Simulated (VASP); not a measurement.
Level of theory: PBE GGA, VASP's PBE PAW potentials (set 64) (plane waves; VASP).

Input for VASP

POSCAR:
```
NiSi2
1
    0.0000000000     2.7664579889     2.7664579889
    2.7255743733     0.0408836156     2.7255743733
    2.7255743733     2.7255743733     0.0408836156
Si Ni
2 1
Direct
  0.2500000000   0.2500000000   0.2500000000
  0.7500000000   0.7500000000   0.7500000000
  0.0000000000   0.0000000000   0.0000000000
```

### INCAR
```
! general
SYSTEM  = NiSi2
PREC    = Accurate
ENCUT   = 480
LREAL   = .FALSE.
LASPH   = .TRUE.

! electronic loop
EDIFF   = 1E-7
NELM    = 100
ALGO    = Normal
LMAXMIX = 4

! smearing
ISMEAR  = 1
SIGMA   = 0.1

! functional
GGA     = PE

! ions
ISIF    = 2

! output
LWAVE   = .FALSE.
LCHARG  = .FALSE.
```

File KPOINTS:
```
Automatic mesh
0
Gamma
10 10 10
0 0 0
```

POTCAR, in this order: Si Ni (PBE.64 set). Program: vasp_std.

Output

File OSZICAR:
```
       N       E                     dE             d eps       ncg     rms          rms(c)
DAV:   1     0.694189677707E+02    0.69419E+02   -0.75805E+03  4462   0.132E+03
DAV:   2    -0.152864772669E+02   -0.84705E+02   -0.79777E+02  4576   0.245E+02
DAV:   3    -0.192822458918E+02   -0.39958E+01   -0.38699E+01  5782   0.594E+01
DAV:   4    -0.193617260268E+02   -0.79480E-01   -0.79328E-01  5248   0.796E+00
DAV:   5    -0.193638439116E+02   -0.21179E-02   -0.21175E-02  5856   0.138E+00    0.163E+01
DAV:   6    -0.243765938691E+02   -0.50127E+01   -0.55608E+01  4748   0.184E+02    0.258E+01
DAV:   7    -0.174917658135E+02    0.68848E+01   -0.16147E+01  5331   0.115E+02    0.417E+00
DAV:   8    -0.173986816119E+02    0.93084E-01   -0.23604E+00  6442   0.266E+01    0.257E+00
DAV:   9    -0.173579732373E+02    0.40708E-01   -0.28194E-01  5532   0.105E+01    0.620E-01
DAV:  10    -0.173564544121E+02    0.15188E-02   -0.96566E-03  6339   0.195E+00    0.298E-01
DAV:  11    -0.173565423301E+02   -0.87918E-04   -0.10877E-03  5937   0.339E-01    0.410E-02
DAV:  12    -0.173565753206E+02   -0.32991E-04   -0.47271E-05  5571   0.103E-01    0.231E-02
DAV:  13    -0.173565788671E+02   -0.35465E-05   -0.22266E-05  5357   0.916E-02    0.779E-03
DAV:  14    -0.173565791995E+02   -0.33241E-06   -0.19425E-06  5673   0.122E-02    0.322E-03
DAV:  15    -0.173565792306E+02   -0.31157E-07   -0.39786E-07  5489   0.125E-02
   1 F= -.17356579E+02 E0= -.17356401E+02  d E =-.534054E-03
```

### OUTCAR
```
------------------------ aborting loop because EDIFF is reached ----------------------------------------
  FORCE on cell =-STRESS in cart. coord.  units (eV):
  Direction    XX          YY          ZZ          XY          YZ          ZX
  --------------------------------------------------------------------------------------
  Total       -0.1665069     -0.0971828     -0.0971828     -0.0000000     -0.8079609      0.0000000
  in kB       -6.5892576     -3.8458594     -3.8458594     -0.0000000    -31.9738213      0.0000000
  external PRESSURE =      -4.7603255 kB  Pullay stress =       0.0000000 kB
  volume of cell :       40.49
      direct lattice vectors                 reciprocal lattice vectors
     0.000000000  2.766457989  2.766457989    -0.183447572  0.180736524  0.180736524
     2.725574373  0.040883616  2.725574373     0.183447572 -0.186241189  0.186241189
     2.725574373  2.725574373  0.040883616     0.183447572  0.186241189 -0.186241189
 POSITION                                       TOTAL-FORCE (eV/Angst)
 -----------------------------------------------------------------------------------
      1.36279      1.38323      1.38323        -0.207887     -0.000000     -0.000000
      4.08836      4.14969      4.14969         0.207887      0.000000      0.000000
      0.00000      0.00000      0.00000        -0.000000      0.000000     -0.000000
 -----------------------------------------------------------------------------------
    total drift:                               -0.000000     -0.000000      0.000000
  FREE ENERGIE OF THE ION-ELECTRON SYSTEM (eV)
  ---------------------------------------------------
  free  energy   TOTEN  =       -17.3565792306 eV

  energy  without entropy=      -17.3560451765  energy(sigma->0) =      -17.35640121
```
(Selected blocks of OUTCAR.)

### OUTCAR
```
 val. band max:       10.0335941668   @ k =   0.3000   0.2000   0.1000

 cond. band min:      10.0431616632   @ k =   0.1000   0.2000  -0.0000


 Fermi energy:        10.0371188494

 k-point     1 :       0.0000    0.0000    0.0000
  band No.  band energies     occupation
      1      -3.5270      2.00000
      2       5.0018      2.00000
      3       5.0397      2.00000
      4       5.0762      2.00000
      5       6.6997      2.00000
      6       6.7067      2.00000
      7       9.5621      2.00000
      8      11.5977     -0.00000
      9      11.7412     -0.00000
     10      11.9111     -0.00000
     11      12.2489      0.00000
     12      12.4528      0.00000
     13      12.5813      0.00000

 k-point     2 :       0.1000    0.0000    0.0000
  band No.  band energies     occupation
      1      -3.3845      2.00000
      2       4.6949      2.00000
      3       5.0715      2.00000
      4       5.1203      2.00000
      5       6.6754      2.00000
      6       6.6847      2.00000
      7       9.2965      2.00000
      8      10.7006     -0.00000
      9      11.1552     -0.00000
     10      11.3115     -0.00000
     11      12.9311      0.00000
     12      13.0765      0.00000
     13      13.7107      0.00000

 k-point     3 :       0.2000    0.0000    0.0000
  band No.  band energies     occupation
      1      -2.9606      2.00000
      2       3.8321      2.00000
      3       5.1856      2.00000
      4       5.2358      2.00000
      5       6.6342      2.00000
      6       6.6481      2.00000
      7       8.1983      2.00000
      8      10.3281     -0.00031
      9      10.5155     -0.00000
     10      10.9501     -0.00000
     11      12.8418      0.00000
     12      12.8555      0.00000
     13      13.8822      0.00000

 k-point     4 :       0.3000   -0.0000   -0.0000
  band No.  band energies     occupation
      1      -2.2665      2.00000
      2       2.6077      2.00000
      3       5.3181      2.00000
...
```

The compound is NiSi2 in the fluorite structure. This cell was strained or had an atom moved on purpose. The run is not spin-polarised, so no magnetic state was tried.
